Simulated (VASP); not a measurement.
Computed with PBE GGA, VASP's PBE PAW potentials (set 64) (plane waves; VASP 6.6.1).

The input files of a VASP run:

### INCAR
```
# general
SYSTEM = MgS
PREC   = Accurate
ENCUT  = 480
LREAL  = F
LASPH  = T

# electronic loop
EDIFF  = 1E-7
NELM   = 100
ALGO   = Normal

# smearing
ISMEAR = 0
SIGMA  = 0.05

# functional
GGA    = PE

# ions
IBRION = 2
NSW    = 30
ISIF   = 2
EDIFFG = -0.01

# output
LWAVE  = F
LCHARG = F
```

File POSCAR:
```
MgS
1.0
  0.0000000000   2.6116333956   2.6116333956
  2.6377497295   0.0000000000   2.6116333956
  2.6377497295   2.6116333956   0.0000000000
Mg S
1 1
direct
  0.0000000000   0.0000000000   0.0000000000
  0.5000000000   0.5000000000   0.5000000000
```

**KPOINTS**
```
Automatic mesh
0
Gamma
8 8 8
0 0 0
```

POTCAR, in this order: Mg S (PBE.64 set). Program: vasp_std.

The run wrote:

File OSZICAR:
```
       N       E                     dE             d eps       ncg     rms          rms(c)
DAV:   1     0.199216293773E+02    0.19922E+02   -0.36346E+03  1008   0.766E+02
DAV:   2    -0.810151107585E+01   -0.28023E+02   -0.26318E+02  1328   0.101E+02
DAV:   3    -0.891173714870E+01   -0.81023E+00   -0.81023E+00  1064   0.232E+01
DAV:   4    -0.891587206825E+01   -0.41349E-02   -0.41349E-02  1552   0.193E+00
DAV:   5    -0.891587481623E+01   -0.27480E-05   -0.27480E-05  1136   0.446E-02    0.432E+00
DAV:   6    -0.854270339419E+01    0.37317E+00   -0.97591E-01   984   0.486E+00    0.339E+00
DAV:   7    -0.850159543268E+01    0.41108E-01   -0.23729E-01  1232   0.258E+00    0.228E+00
DAV:   8    -0.850149581431E+01    0.99618E-04   -0.13872E-02  1088   0.995E-01    0.892E-01
DAV:   9    -0.850129996747E+01    0.19585E-03   -0.57197E-04  1152   0.192E-01    0.284E-01
DAV:  10    -0.850133927746E+01   -0.39310E-04   -0.15683E-04  1336   0.815E-02    0.140E-02
DAV:  11    -0.850133692730E+01    0.23502E-05   -0.21382E-05  1112   0.239E-02    0.110E-02
DAV:  12    -0.850133693557E+01   -0.82667E-08   -0.42431E-07  1320   0.561E-03
   1 F= -.85013369E+01 E0= -.85013369E+01  d E =-.850134E+01
```

**OUTCAR**
```
------------------------ aborting loop because EDIFF is reached ----------------------------------------
  FORCE on cell =-STRESS in cart. coord.  units (eV):
  Direction    XX          YY          ZZ          XY          YZ          ZX
  --------------------------------------------------------------------------------------
  Total       -0.3012821     -0.0967572     -0.0967572      0.0000000      0.0000000     -0.0000000
  in kB      -13.4151619     -4.3082983     -4.3082983      0.0000000      0.0000000     -0.0000000
  external PRESSURE =      -7.3439195 kB  Pullay stress =       0.0000000 kB
  volume of cell :       35.98
      direct lattice vectors                 reciprocal lattice vectors
     0.000000000  2.611633396  2.611633396    -0.189555512  0.191451067  0.191451067
     2.637749729  0.000000000  2.611633396     0.189555512 -0.191451067  0.191451067
     2.637749729  2.611633396  0.000000000     0.189555512  0.191451067 -0.191451067
 POSITION                                       TOTAL-FORCE (eV/Angst)
 -----------------------------------------------------------------------------------
      0.00000      0.00000      0.00000         0.000000      0.000000      0.000000
      2.63775      2.61163      2.61163         0.000000     -0.000000     -0.000000
 -----------------------------------------------------------------------------------
    total drift:                                0.000000      0.000000      0.000000
  FREE ENERGIE OF THE ION-ELECTRON SYSTEM (eV)
  ---------------------------------------------------
  free  energy   TOTEN  =        -8.5013369356 eV

  energy  without entropy=       -8.5013369356  energy(sigma->0) =       -8.50133694

 reached required accuracy - stopping structural energy minimisation
```
(Selected blocks of OUTCAR.)

The compound is MgS in the rock salt structure. This cell was strained or had an atom moved on purpose.
